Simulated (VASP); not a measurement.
# SrTlBr3 with BLYP: from relaxation to properties

Wanted: the relaxed cell of SrTlBr3 and its properties. The steps: rough relaxation of the start cell, relaxing cell and atoms (BLYP), single point with fields (BLYP), bands along the symmetry lines (BLYP), total and projected DOS (BLYP), electric field gradients (BLYP) and zone-centre phonons (BLYP). The cell is invented: it takes the structure of a Materials Project entry for RbSrCl3 (space group 221 there), with some of its atoms replaced by other elements, volume scaled by an estimate. It may not be a known or stable phase.

Method: BLYP; plane waves and PAW (Tl_d, Sr_sv, Br); invented cell, in VASP 6.6.1.

**1. Starting point**

Before any relaxation, the start is as follows. It takes space group Pm-3m (No. 221, cubic). The conventional cell has a = 5.797 Å, b = 5.797 Å, c = 5.797 Å, α = 90.00°, β = 90.00°, γ = 90.00°. Tl has 12 Br at 4.10 Å nearest. Sr has 6 Br at 2.90 Å nearest. Nearest to Br lie 2 Sr at 2.90 Å. It derives from RbSrCl3. it takes the structure of a Materials Project entry for RbSrCl3 (space group 221 there), with some of its atoms replaced by other elements, volume scaled by an estimate. Farther neighbours and most contacts between anions are not listed.

**2. Rough relaxation of the start cell**

The start is only an estimate, so a cheap relaxation brings it near a minimum before any careful run. BLYP comes from molecular chemistry and underbinds dense solids.

Contents of INCAR:

```
SYSTEM = SrTlBr3
PREC = Normal
ENCUT = 400
EDIFF = 1E-05
NELM = 60
ISMEAR = 0
SIGMA = 0.05
LREAL = .FALSE.
ALGO = Fast
GGA = B5
ALDAX = 1
AGGAX = 1
AGGAC = 1
ALDAC = 0
NBANDS = 28
LORBIT = 11
LWAVE = .FALSE.
LCHARG = .FALSE.
KPAR = 2
IBRION = 2
NSW = 40
ISIF = 3
EDIFFG = -0.04
```

Contents of POSCAR:

```
SrTlBr3
1.0
    5.7974900000      0.0000000000      0.0000000000
    0.0000000000      5.7974900000      0.0000000000
    0.0000000000      0.0000000000      5.7974900000
Tl Sr Br
1 1 3
Direct
    0.5000000000      0.5000000000      0.5000000000
    0.0000000000      0.0000000000      0.0000000000
    0.5000000000      0.0000000000      0.0000000000
    0.0000000000      0.5000000000      0.0000000000
    0.0000000000      0.0000000000      0.5000000000
```

Contents of KPOINTS:

```
Automatic mesh
0
Gamma
3 3 3
0 0 0
```

PAW data sets: Tl_d, Sr_sv and Br (PBE family, release 64).

The run is started by

```sh
$ mpirun -np 2 vasp_std
```

The program printed:

```text
[banner, memory and clock lines left out]
running    2 mpi-ranks, on    1 nodes
 distrk:  each k-point on    1 cores,    2 groups
 distr:  one band on    1 cores,    1 groups

 POSCAR found type information on POSCAR TlSrBr
 POSCAR found :  3 types and       5 ions
|                                                                             |
|               ----> ADVICE to this user running VASP <----                  |
|                                                                             |
|     You enforced a specific xc type in the INCAR file but a different       |
|     [... a line on the potential file left out ...]
|     I HOPE YOU KNOW WHAT YOU ARE DOING!                                     |
|                                                                             |

 LDA part: xc-table for (Slater(with rela. corr.)+VWN5), standard interpolation
 POSCAR, INCAR and KPOINTS ok, starting setup
 FFT: planning ... GRIDC
 FFT: planning ... GRID_SOFT
 FFT: planning ... GRID
 WAVECAR not read
 entering main loop
       N       E                     dE             d eps       ncg     rms          rms(c)
DAV:   1     0.260767633406E+03    0.26077E+03   -0.17363E+04   224   0.110E+03
DAV:   2     0.187245267941E+01   -0.25890E+03   -0.25507E+03   296   0.247E+02
DAV:   3    -0.155400742108E+02   -0.17413E+02   -0.17364E+02   280   0.632E+01
DAV:   4    -0.161834646760E+02   -0.64339E+00   -0.64306E+00   384   0.950E+00
DAV:   5    -0.161859536608E+02   -0.24890E-02   -0.24888E-02   272   0.673E-01    0.208E+01
RMM:   6    -0.152332076121E+02    0.95275E+00   -0.11647E+00   224   0.395E+00    0.123E+01
RMM:   7    -0.149385151118E+02    0.29469E+00   -0.17551E+00   232   0.454E+00    0.168E+00
RMM:   8    -0.148954379744E+02    0.43077E-01   -0.20876E-01   231   0.192E+00    0.392E-01
RMM:   9    -0.148960220776E+02   -0.58410E-03   -0.18081E-02   244   0.603E-01    0.313E-01
RMM:  10    -0.148964809408E+02   -0.45886E-03   -0.55795E-03   264   0.254E-01    0.125E-01
RMM:  11    -0.148963991572E+02    0.81784E-04   -0.19535E-03   252   0.170E-01    0.331E-02
RMM:  12    -0.148964850974E+02   -0.85940E-04   -0.95502E-04   248   0.861E-02    0.316E-02
RMM:  13    -0.148965072226E+02   -0.22125E-04   -0.21307E-04   215   0.424E-02    0.156E-02
RMM:  14    -0.148965168714E+02   -0.96488E-05   -0.12104E-04   183   0.252E-02    0.991E-03
RMM:  15    -0.148965213067E+02   -0.44353E-05   -0.54048E-05   162   0.162E-02
   1 F= -.14896521E+02 E0= -.14896521E+02  d E =-.148965E+02
 curvature:   0.00 expect dE= 0.000E+00 dE for cont linesearch  0.000E+00
 trial: gam= 0.00000 g(F)=  0.000E+00 g(S)=  0.408E+00 ort = 0.000E+00 (trialstep = 0.100E+01)
 search vector abs. value=  0.408E+00
 bond charge predicted
       N       E                     dE             d eps       ncg     rms          rms(c)
DAV:   1    -0.187384411282E+02   -0.38419E+01   -0.78525E+01   232   0.489E+01    0.126E+01
RMM:   2    -0.156845615315E+02    0.30539E+01   -0.58671E+00   228   0.124E+01    0.581E+00
RMM:   3    -0.151825115848E+02    0.50205E+00   -0.20667E+00   229   0.744E+00    0.388E+00
RMM:   4    -0.151369438697E+02    0.45568E-01   -0.20924E-01   246   0.250E+00    0.218E+00
RMM:   5    -0.151290320941E+02    0.79118E-02   -0.78492E-02   252   0.124E+00    0.700E-01
RMM:   6    -0.151295842125E+02   -0.55212E-03   -0.10442E-02   260   0.467E-01    0.362E-01
RMM:   7    -0.151298746890E+02   -0.29048E-03   -0.33797E-03   262   0.255E-01    0.602E-02
RMM:   8    -0.151299725531E+02   -0.97864E-04   -0.12210E-03   277   0.130E-01    0.380E-02
RMM:  10    -0.151300171805E+02   -0.16909E-04   -0.18704E-04   205   0.363E-02    0.607E-03
RMM:  11    -0.151300249536E+02   -0.77732E-05   -0.80051E-05   170   0.228E-02
   2 F= -.15130025E+02 E0= -.15130025E+02  d E =-.233504E+00
 trial-energy change:   -0.233504  1 .order   -0.243849   -0.407866   -0.079832
 step:   1.3248(harm=  1.2434)  dis= 0.00000  next Energy=   -15.142635 (dE=-0.246E+00)
 bond charge predicted
       N       E                     dE             d eps       ncg     rms          rms(c)
DAV:   1    -0.155212588379E+02   -0.39124E+00   -0.81010E+00   224   0.155E+01    0.369E+00
RMM:   2    -0.151961520898E+02    0.32511E+00   -0.67123E-01   229   0.413E+00    0.167E+00
RMM:   3    -0.151433062100E+02    0.52846E-01   -0.25452E-01   229   0.259E+00    0.901E-01
RMM:   4    -0.151416703072E+02    0.16359E-02   -0.16836E-02   241   0.714E-01    0.482E-01
RMM:   5    -0.151417667389E+02   -0.96432E-04   -0.12859E-02   252   0.413E-01    0.184E-01
RMM:   6    -0.151417679031E+02   -0.11641E-05   -0.67871E-04   256   0.132E-01    0.124E-01
RMM:   7    -0.151418105404E+02   -0.42637E-04   -0.28776E-04   258   0.816E-02    0.413E-02
RMM:   8    -0.151418170999E+02   -0.65595E-05   -0.17385E-04   230   0.569E-02    0.187E-02
RMM:   9    -0.151418195371E+02   -0.24372E-05   -0.45935E-05   157   0.234E-02
   3 F= -.15141820E+02 E0= -.15141820E+02  d E =-.245298E+00
 curvature:  -0.55 expect dE=-0.689E-04 dE for cont linesearch -0.689E-04
 trial: gam= 0.00000 g(F)=  0.749E-67 g(S)=  0.125E-03 ort =-0.713E-02 (trialstep = 0.106E+01)
 search vector abs. value=  0.125E-03
 reached required accuracy - stopping structural energy minimisation
```

It took 26 s on 2 MPI ranks of AMD EPYC 9R14 (Zen 4), shared host; peak memory 0.27 GiB; 49 s of CPU time.

The logs omit lines about the potential files and the build; timing stands in the text.

OUTCAR, selected parts (step 2):

```text
ion  position               nearest neighbor table
   1  0.500  0.500  0.500-
   2  0.000  0.000  0.000-   3 2.90   4 2.90   5 2.90   5 2.90   4 2.90   3 2.90
   3  0.500  0.000  0.000-   2 2.90   2 2.90
   4  0.000  0.500  0.000-   2 2.90   2 2.90
   5  0.000  0.000  0.500-   2 2.90   2 2.90

  LATTYP: Found a simple cubic cell.
 ALAT       =     5.7974900000

 Subroutine GETGRP returns: Found 48 space group operations
 (whereof 48 operations were pure point group operations)

The static configuration has the point symmetry O_h .

 Found      4 irreducible k-points:

   k-points           NKPTS =      4   k-points in BZ     NKDIM =      4   number of bands    NBANDS=     28

   dimension x,y,z NGX =    28 NGY =   28 NGZ =   28
   dimension x,y,z NGXF=    56 NGYF=   56 NGZF=   56

   ENCUT  =  400.0 eV  29.40 Ry    5.42 a.u.   9.45  9.45  9.45*2*pi/ulx,y,z

   NELECT =      44.0000    total number of electrons

 k-points in reciprocal lattice and weights: Automatic mesh
   0.00000000  0.00000000  0.00000000       0.037
   0.33333333  0.00000000  0.00000000       0.222
   0.33333333  0.33333333  0.00000000       0.444
   0.33333333  0.33333333  0.33333333       0.296

 average (electrostatic) potential at core
       1 -90.1125       2 -40.4052       3 -63.9422       4 -63.9422       5 -63.9422

 E-fermi :  -0.6985

 k-point     1 :       0.0000    0.0000    0.0000
  band No.  band energies     occupation
    ...
     18      -1.2491      2.00000
     19      -1.2491      2.00000
     20      -1.1382      2.00000
     21      -1.1382      2.00000
     22      -1.1382      2.00000
     23       3.2702      0.00000
     24       3.2702      0.00000
     25       3.2717      0.00000
     26       4.4736      0.00000
     27       4.4736      0.00000
    ...

 k-point     2 :       0.3333    0.0000    0.0000
  band No.  band energies     occupation
    ...
     18      -1.4418      2.00000
     19      -1.3928      2.00000
     20      -1.3040      2.00000
     21      -1.1544      2.00000
     22      -1.1544      2.00000
     23       2.3622      0.00000
     24       3.0363      0.00000
     25       3.0368      0.00000
     26       4.5398      0.00000
     27       5.2728      0.00000
    ...

 k-point     3 :       0.3333    0.3333    0.0000
  band No.  band energies     occupation
    ...
     18      -1.4872      2.00000
     19      -1.4306      2.00000
     20      -1.4172      2.00000
     21      -1.3501      2.00000
     22      -0.9875      2.00000
     23       2.5260      0.00000
     24       2.8165      0.00000
     25       2.8442      0.00000
     26       5.2438      0.00000
     27       5.2472      0.00000
    ...

  Total       -0.0656407     -0.0656407     -0.0656407      0.0000000      0.0000000     -0.0000000
  in kB       -0.4689248     -0.4689248     -0.4689248      0.0000000      0.0000000     -0.0000000
  external PRESSURE =      -0.4689248 kB  Pullay stress =       0.0000000 kB

  energy-cutoff  :      400.00
  volume of cell :      224.27
      direct lattice vectors                 reciprocal lattice vectors
     6.075662091  0.000000000 -0.000000000     0.164591115 -0.000000000 -0.000000000
     0.000000000  6.075662091  0.000000000    -0.000000000  0.164591115 -0.000000000
     0.000000000  0.000000000  6.075662091     0.000000000 -0.000000000  0.164591115

 POSITION                                       TOTAL-FORCE (eV/Angst)
 -----------------------------------------------------------------------------------
      3.03783      3.03783      3.03783         0.000000      0.000000      0.000000
      0.00000      0.00000      0.00000        -0.000000     -0.000000      0.000000
      3.03783      0.00000     -0.00000        -0.000000     -0.000000      0.000000
      0.00000      3.03783      0.00000        -0.000000     -0.000000      0.000000
      0.00000      0.00000      3.03783        -0.000000     -0.000000      0.000000
 -----------------------------------------------------------------------------------
    total drift:                                0.000000      0.000000      0.000000

  FREE ENERGIE OF THE ION-ELECTRON SYSTEM (eV)
  ---------------------------------------------------
  free  energy   TOTEN  =       -15.1418195371 eV

  energy  without entropy=      -15.1418195371  energy(sigma->0) =      -15.14181954

 reached required accuracy - stopping structural energy minimisation

 total charge
# of ion       s       p       d       tot
------------------------------------------
    1        1.313   0.037   9.662  11.012
    2        2.003   5.782   0.175   7.960
    3        1.626   3.289   0.002   4.917
    4        1.626   3.289   0.002   4.917
    5        1.626   3.289   0.002   4.917
--------------------------------------------------
tot          8.194  15.687   9.842  33.724

[... 1 further part left out ...]
```

CONTCAR:

```
SrTlBr3
   1.00000000000000
     6.0756620905771674    0.0000000000000000   -0.0000000000000000
     0.0000000000000000    6.0756620905771674    0.0000000000000000
     0.0000000000000000    0.0000000000000000    6.0756620905771674
  Tl              Sr              Br
     1     1     3
Direct
     0.5000000000000000    0.5000000000000000    0.5000000000000000
     0.0000000000000000    0.0000000000000000    0.0000000000000000
     0.5000000000000000    0.0000000000000000    0.0000000000000000
     0.0000000000000000    0.5000000000000000    0.0000000000000000
     0.0000000000000000    0.0000000000000000    0.5000000000000000
```

The gap is read on the k-mesh alone, so it is an upper bound where the band edges lie off the mesh. This relaxation is a rough one on cheap settings, only to bring the start near its minimum. The PAW data sets were made with PBE, which is usual practice but a small mismatch for other functionals. After so large a change of volume the plane waves of the start cell no longer fit, so the final stress carries a basis-set error. The run keeps the 48 symmetry operations of its start, so it cannot find a distortion of lower symmetry.

The steps of the relaxation:

```
step  energy less that of the first step (eV)  largest force (eV/Å)  pressure (GPa)  volume (Å³)
   1                                   0.0000                0.0000            3.09       194.86
   2                                  -0.2335                0.0000            0.54       216.81
   3                                  -0.2453                0.0000           -0.05       224.27
```

```
conventional cell, symmetrised  before  after   change
                         a (Å)   5.797  6.076   +4.8 %
                         b (Å)   5.797  6.076   +4.8 %
                         c (Å)   5.797  6.076   +4.8 %
              volume (Å³/atom)   38.97  44.85  +15.1 %
```

The relaxed structure:

```xyz
5
Lattice="6.0757 0.0000 0.0000 0.0000 6.0757 0.0000 0.0000 0.0000 6.0757" Properties=species:S:1:pos:R:3 pbc="T T T"
Tl    3.0378    3.0378    3.0378
Sr    0.0000    0.0000    0.0000
Br    3.0378    0.0000    0.0000
Br    0.0000    3.0378    0.0000
Br    0.0000    0.0000    3.0378
```

A gap read on the k-mesh alone can miss the band edges.

Numbers from this step:

- electrons: 44
- bands: 28
- irreducible k-points: 4
- symmetry operations: 48
- free energy (TOTEN): -15.14 eV
- Fermi energy: -0.6985 eV
- pressure: -0.04689 GPa
- metallic: no
- valence top at k: 0.3333, 0.3333, 0.3333
- conduction bottom at k: 0.3333, 0, 0
- least direct gap at k: 0.3333, 0.3333, 0
- SCF cycles over all ionic steps: 35
- gap on the k-mesh: 3.319 eV
- least direct gap on the k-mesh: 3.513 eV

It ends with forces that vanish by symmetry and a pressure of -0.05 GPa.

[end of part 1 of 6]

[Lines on the potential files, build, host, timing and source positions are cut from VASP's logs without a mark.]

[Logs are printed without paths, hosts, clocks, repeated set-up lines and the standing remarks that a program may print on its own settings, such as how far it seeks lower states.]

[Hosts, paths, dates, database ids (printed as entryN), source tags and the programs' standing remarks are cut or masked in the printed files.]

[A measured line is paired with the nearest computed mode of its activity, which favours agreement.]

[In band tables of VASP the shares of atoms and orbitals are scaled to a sum of 1 inside the atoms' spheres.]
